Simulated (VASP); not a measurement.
Calculation: PBE GGA, VASP's PBE PAW potentials (set 64) (plane waves; VASP).

VASP input:

**INCAR**
```
# general
SYSTEM   =  PbTe
PREC     =  Normal
ENCUT    =  500   # plane-wave cut-off (eV)
LREAL    =  F
LASPH    =  T   # aspherical one-centre terms
NBANDS   =  128

# electronic loop
EDIFF    =  1E-8
NELM     =  1
ALGO     =  Exact

# smearing
ISMEAR   =  0   # Gaussian
SIGMA    =  0.01

# functional
GGA      =  PE   # PBE

# output
LWAVE    =  T
LCHARG   =  F

# other
LOPTICS  =  T
```

**POSCAR**
```
PbTe
1
    0.0000000000     3.2300000000     3.2300000000
    3.2300000000     0.0000000000     3.2300000000
    3.2300000000     3.2300000000     0.0000000000
Te Pb
1 1
Direct
  0.5000000000   0.5000000000   0.5000000000
  0.0000000000   0.0000000000   0.0000000000
```

KPOINTS:
```
Automatic mesh
0
Gamma
6 6 6
0 0 0
```

POTCAR, in this order: Te_GW Pb_d_GW (PBE.64 set). Program: vasp_std. Read from the step before: WAVECAR.

Output of the run:

**OSZICAR**
```
       N       E                     dE             d eps       ncg     rms          rms(c)
DIA:   1    -0.750003654924E+01   -0.75000E+01    0.00000E+00     0   0.000E+00
   1 F= -.75000365E+01 E0= -.75000365E+01  d E =0.000000E+00
 imaginary and real dielectric function
```

**OUTCAR**
```


 plasma frequency squared (from intraband transitions) (eV^2)
  --------------------------------------------------------------------------------------
       0.000       0.000       0.000
       0.000       0.000       0.000
       0.000       0.000       0.000

 plasma frequency squared (from interband transitions, int dw w eps(2)(w)) (eV^2)
  --------------------------------------------------------------------------------------
     533.645       0.000       0.000      -0.000      -0.000      -0.000
       0.000       0.000     533.645       0.000       0.000      -0.000
      -0.000       0.000       0.000       0.000     533.645       0.000
```
(Selected blocks of OUTCAR.)

OUTCAR:
```
 val. band max:        4.0499122083   @ k =   0.5000   0.0000   0.0000

 cond. band min:       4.7802654294   @ k =   0.5000   0.0000   0.0000



 k-point     1 :       0.0000    0.0000    0.0000
  band No.  band energies     occupation
      1    -135.3256      2.00000
      2     -12.6327      2.00000
      3     -12.6327      2.00000
      4     -12.6235      2.00000
      5     -12.6235      2.00000
      6     -12.6235      2.00000
      7      -7.9809      2.00000
      8      -1.5494      2.00000
      9       2.6971      2.00000
     10       2.6971      2.00000
     11       2.6971      2.00000
     12       8.1257      0.00000
     13       8.1257      0.00000
     14       8.1257      0.00000
     15       9.8685      0.00000
     16       9.8685      0.00000
     17       9.8685      0.00000
     18      11.4093      0.00000
     19      11.6549      0.00000
     20      12.1077      0.00000
     21      12.1077      0.00000
     22      22.4766      0.00000
     23      22.4766      0.00000
     24      22.4766      0.00000
     25      23.5649      0.00000
     26      23.5649      0.00000
     27      23.5649      0.00000
     28      25.5699      0.00000
     29      25.5699      0.00000
     30      25.5699      0.00000
     31      26.2247      0.00000
     32      26.2247      0.00000
     33      28.2176      0.00000
     34      28.2176      0.00000
     35      28.2176      0.00000
     36      29.7030      0.00000
     37      30.4355      0.00000
     38      30.4355      0.00000
     39      30.4355      0.00000
     40      30.9799      0.00000
     41      33.1210      0.00000
     42      35.0389      0.00000
     43      35.0389      0.00000
     44      35.5469      0.00000
     45      35.5469      0.00000
     46      35.5469      0.00000
     47      35.7752      0.00000
     48      35.7752      0.00000
     49      35.7752      0.00000
     50      36.9477      0.00000
     51      36.9477      0.00000
     52      36.9477      0.00000
...
```

This step does one exact diagonalisation from the orbitals of the step before, without iterating the density, so its total energy is only as good as that density. Unless said otherwise, spin-orbit coupling is left out, though it shifts the bands of the heavy elements here.

The compound is PbTe in the rock salt structure. The cell was not relaxed at this level.
